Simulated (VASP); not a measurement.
# Whole or split: adsorption on zinc-blende SiC(110), part 3 of 3

Do small molecules bind whole or split on this face, and how strongly? Model: zinc-blende SiC(110), 2 x 1, eight layers.

VASP 6.6.1, plane waves and PAW; the level of theory is named at each step.

So far: The structure; Relax the state, PBE; Potential of the state, PBE; Free molecule: NH3, PBE.

## 7. Other level, r2SCAN+rVV10

The geometry is held, and the energy is taken at another level.

Level: r2SCAN with rVV10; plane waves and PAW (Si, C, N, H).

System, named by how it was started: NH3 on zinc-blende SiC(110), 2 x 1, eight layers. The cell holds 36 atoms: 16 Si, 16 C, 1 N and 3 H. Cell: a = 6.191 Å, b = 4.377 Å, c = 27.758 Å, α = 90.0°, β = 90.0°, γ = 90.0°. It derives from SiC. Vacuum lies along c.

Contents of INCAR:

```
SYSTEM = Si16H3C16N
PREC = Normal
ENCUT = 400
EDIFF = 1E-05
NELM = 120
ISMEAR = 0
SIGMA = 0.05
LREAL = Auto
ALGO = Normal
METAGGA = R2SCAN
LUSE_VDW = .TRUE.
IVDW_NL = 2
BPARAM = 11.95
CPARAM = 0.0093
LASPH = .TRUE.
NBANDS = 96
LORBIT = 11
LWAVE = .FALSE.
LCHARG = .FALSE.
NCORE = 4
IDIPOL = 3
LDIPOL = .TRUE.
DIPOL = 0.5 0.5 0.479
ISYM = 0
```

Contents of POSCAR:

```
Si16H3C16N
1.0
    6.1906350170      0.0000000000      0.0000000000
    0.0000000000      4.3774400000      0.0000000000
    0.0000000000      0.0000000000     27.7576360200
Si C N H
16 16 1 3
Direct
    0.0019107684      0.0776924156      0.2669772300
    0.0005325110      0.0317919029      0.3688995651
    0.9998450421      0.0300340594      0.4792381966
    0.9991628484      0.0298696824      0.5910028993
    0.5019933669      0.0776998528      0.2669912463
    0.5004661918      0.0318038648      0.3689162270
    0.4990268383      0.0299718108      0.4792866222
    0.4970274842      0.0296517515      0.5912631049
    0.2513234692      0.5289184505      0.3114270301
    0.2499151496      0.5293680998      0.4237472654
    0.2489090053      0.5298583601      0.5343388799
    0.2471200940      0.5502199708      0.6415157136
    0.7513098207      0.5289941806      0.3114923772
    0.7499131526      0.5295737596      0.4237398712
    0.7487598531      0.5322941916      0.5340460915
    0.7472467228      0.5885033133      0.6363326390
    0.2520016657      0.2715166233      0.2584372233
    0.2505166661      0.2815337524      0.3684357800
    0.2494269988      0.2799590361      0.4791627170
    0.2481591413      0.2767081054      0.5897619598
    0.7519790501      0.2719526538      0.2584934175
    0.7505088788      0.2814386951      0.3684754173
    0.7494374594      0.2787916771      0.4792552214
    0.7481313782      0.2768094297      0.5908932289
    0.0012551034      0.7720463867      0.3126140225
    0.9998569782      0.7788727350      0.4237988059
    0.9987745818      0.7812482009      0.5345281512
    0.9999516171      0.7791866488      0.6457532104
    0.5013463639      0.7720608298      0.3126278949
    0.4999729718      0.7788888380      0.4238296857
    0.4988429115      0.7813690628      0.5346081088
    0.4945558878      0.7782283228      0.6460125226
    0.2411858605      0.2688638550      0.6928510441
    0.1101439696      0.1138187824      0.6860877120
    0.3754001345      0.1191817361      0.6884266686
    0.2338832099      0.3632050093      0.7265732260
```

Contents of KPOINTS:

```
Automatic mesh
0
Monkhorst-Pack
2 2 1
0 0 0
```

PAW data sets: Si, C, N and H (PBE family, release 64).

Started as:

```sh
$ mpirun -np 4 vasp_std
```

The log of the run:

```text
[banner, memory and clock lines left out]
running    4 mpi-ranks, on    1 nodes
[...]
|                                                                             |
|               ----> ADVICE to this user running VASP <----                  |
|                                                                             |
|     You have switched on vdW-DFT.                                           |
|     This routine was written and supplied by Jiri Klimes. We recommend      |
|     that you carefully read and cite the following publications:            |
|       J. Klimes, D.R. Bowler, A. Michelides                                 |
|          J. Phys.: Cond Matt. 22 022201 (2010)                              |
|       J. Klimes, D.R. Bowler, A. Michelides                                 |
|          Phys. Rev. B. 83, 195131 (2011)                                    |
|     and references therein.                                                 |
|                                                                             |

[...]
DAV:  18    -0.318918598047E+03    0.10822E-04   -0.39843E-04   384   0.497E-02    0.132E-02
Total rVV10 correction in eV:      2.6417969   158.6445164
DAV:  19    -0.318918551395E+03    0.46652E-04   -0.32663E-04   400   0.382E-02    0.538E-03
Total rVV10 correction in eV:      2.6418236   158.6446843
DAV:  20    -0.318918662290E+03   -0.11089E-03   -0.52816E-05   352   0.214E-02    0.603E-03
Total rVV10 correction in eV:      2.6418658   158.6445883
DAV:  21    -0.318918801540E+03   -0.13925E-03   -0.24056E-05   304   0.145E-02    0.274E-03
Total rVV10 correction in eV:      2.6418848   158.6445913
DAV:  22    -0.318918906786E+03   -0.10525E-03   -0.15131E-05   304   0.119E-02    0.236E-03
Total rVV10 correction in eV:      2.6419199   158.6444948
DAV:  23    -0.318918980853E+03   -0.74068E-04   -0.44282E-06   320   0.751E-03    0.798E-04
Total rVV10 correction in eV:      2.6419362   158.6444549
DAV:  24    -0.318919030532E+03   -0.49678E-04   -0.25156E-06   320   0.555E-03    0.487E-04
Total rVV10 correction in eV:      2.6419391   158.6444400
DAV:  25    -0.318919029659E+03    0.87225E-06   -0.58665E-07   352   0.289E-03
Total rVV10 correction in eV:      2.6419396   158.6444354
Total rVV10 correction in eV:      2.6419436   158.6444296
   1 F= -.31891903E+03 E0= -.31891903E+03  d E =-.664286E-16
```

The job ended after 2.8 min (4 MPI ranks of AMD EPYC 7R43, shared host; peak memory 1 GiB; 11 min of CPU time).

From OUTCAR (step 7):

```text
  Total      -12.4836256     -4.0543682     -2.8800052     -0.1298883      0.0062238      0.7422108
  in kB      -26.5897001     -8.6356671     -6.1343136     -0.2766577      0.0132565      1.5808839
  external PRESSURE =     -13.7865603 kB  Pullay stress =       0.0000000 kB

 POSITION                                       TOTAL-FORCE (eV/Angst)
 -----------------------------------------------------------------------------------
      0.01183      0.34009      7.41066        -0.005018      0.063620     -0.118307
      0.00330      0.13917     10.23978         0.004023     -0.038394      0.035468
      6.18968      0.13147     13.30252        -0.002550     -0.003445      0.009436
      6.18545      0.13075     16.40484         0.010598      0.027651      0.099596
      3.10766      0.34013      7.41105        -0.005158      0.060394     -0.120581
      3.09820      0.13922     10.24024        -0.001541     -0.039637      0.037085
      3.08929      0.13120     13.30386        -0.003153      0.002495      0.007285
      3.07692      0.12980     16.41207        -0.020542      0.034264      0.088371
      1.55585      2.31531      8.64448        -0.000137      0.012351     -0.132043
      1.54713      2.31728     11.76222         0.003994     -0.001215     -0.024033
      1.54090      2.31942     14.83198        -0.006747     -0.028066      0.002648
      1.52983      2.40855     17.80696        -0.016435     -0.088355      0.235928
      4.65108      2.31564      8.64629        -0.000424      0.019334     -0.147395
      4.64244      2.31818     11.76202         0.001019      0.005528     -0.001370
[...]
-----------------------------------------------------------------------------------
    total drift:                                0.021283      0.003259      0.050183

  FREE ENERGIE OF THE ION-ELECTRON SYSTEM (eV)
  ---------------------------------------------------
  free  energy   TOTEN  =      -318.9190296593 eV

  energy  without entropy=     -318.9190296593  energy(sigma->0) =     -318.91902966

[... 2 parts as in an earlier step ...]

[... 1 further part left out ...]
[key lines of the parts left out:]
E-fermi :   1.3629
```

Read from the output:

| Quantity | Value |
| --- | --- |
| energy(sigma→0) of the program | -318.9190 eV |

## 8. The energy by hand

For “NH3, whole”, from the relaxed energies at PBE+D3(BJ): [-261.476 − (-239.753) − (1) × (-19.550)] = -2.17 eV.

## 9. All members

The other members went through these steps as far as the tables show, with one cutoff; 36 runs are not shown, of which 8 ended short or failed. The session took 16 core hours (wall time by ranks) on a shared machine.

Adsorption energy against the free molecule; static energies, no zero-point or thermal terms; gaps and levels are left out, since the shifted mesh misses the zone centre.

| state | from state | gas taken up (+) or given off (-) | energy, PBE+D3(BJ) (eV) | energy, r2SCAN+rVV10 (eV) |
| --- | --- | --- | --- | --- |
| clean |  |  |  |  |
| H2O, whole | clean | +1 H2O | -3.51 | -3.77 |
| H2O, split | clean | +1 H2O | -3.51 | -3.78 |
| HF, whole | clean | +1 HF | -3.74 | -4.07 |
| HF, split | clean | +1 HF | -3.74 | -4.07 |
| NH3, whole | clean | +1 NH3 | -2.17 | -2.22 |
| NH3, split | clean | +1 NH3 | -2.97 | -3.16 |
| CH3OH, whole | clean | +1 CH3OH | -3.46 |  |
| CH3OH, split | clean | +1 CH3OH | -3.39 |  |

A blank entry does not apply, was not run or did not finish.

| state | nearest pair between the added atoms and the rest | its distance (Å) |
| --- | --- | --- |
| clean |  |  |
| H2O, whole | H-C | 1.10 |
| H2O, split | H-C | 1.10 |
| HF, whole | H-C | 1.10 |
| HF, split | H-C | 1.10 |
| NH3, whole | N-Si | 1.88 |
| NH3, split | H-C | 1.10 |
| CH3OH, whole | H-C | 1.10 |
| CH3OH, split | H-C | 1.10 |

## 10. Outcome

```yaml
h2o_whole: binding -3.51 eV
h2o_split: binding -3.51 eV
hf_whole: binding -3.74 eV
hf_split: binding -3.74 eV
nh3_whole: binding -2.17 eV
nh3_split: binding -2.97 eV
ch3oh_whole: binding -3.46 eV
ch3oh_split: binding -3.39 eV
```

In words: At PBE+D3(BJ), taking the lower tabled end of each molecule, HF binds most strongly (-3.74 eV) and, of those with both ends, NH3 least (-2.97 eV). The split start ends lower for NH3. The whole start ends lower for CH3OH. For H2O and HF both starts end within 0.05 eV of each other. The names give the start; a molecule may split or join in the relaxation. H2O, HF and CH3OH started whole and ended with a hydrogen bound to the surface. r2SCAN+rVV10 on the same geometries moves the energies by -0.33 to -0.05 eV. Energies that differ by a few hundredths of an eV are ties at this force threshold. One start was relaxed for each state, in a small cell at high coverage; entropy of the gases, which favours steps that give off gas, is left out.

[Lines on the potential files, build, host, timing and source positions are cut from VASP's logs without a mark.]

[Logs are printed without paths, hosts, clocks, repeated set-up lines and the standing remarks that a program may print on its own settings, such as how far it seeks lower states.]

[Hosts, paths, dates, database ids (printed as entryN), source tags and the programs' standing remarks are cut or masked in the printed files.]

[In band tables of VASP the shares of atoms and orbitals are scaled to a sum of 1 inside the atoms' spheres.]
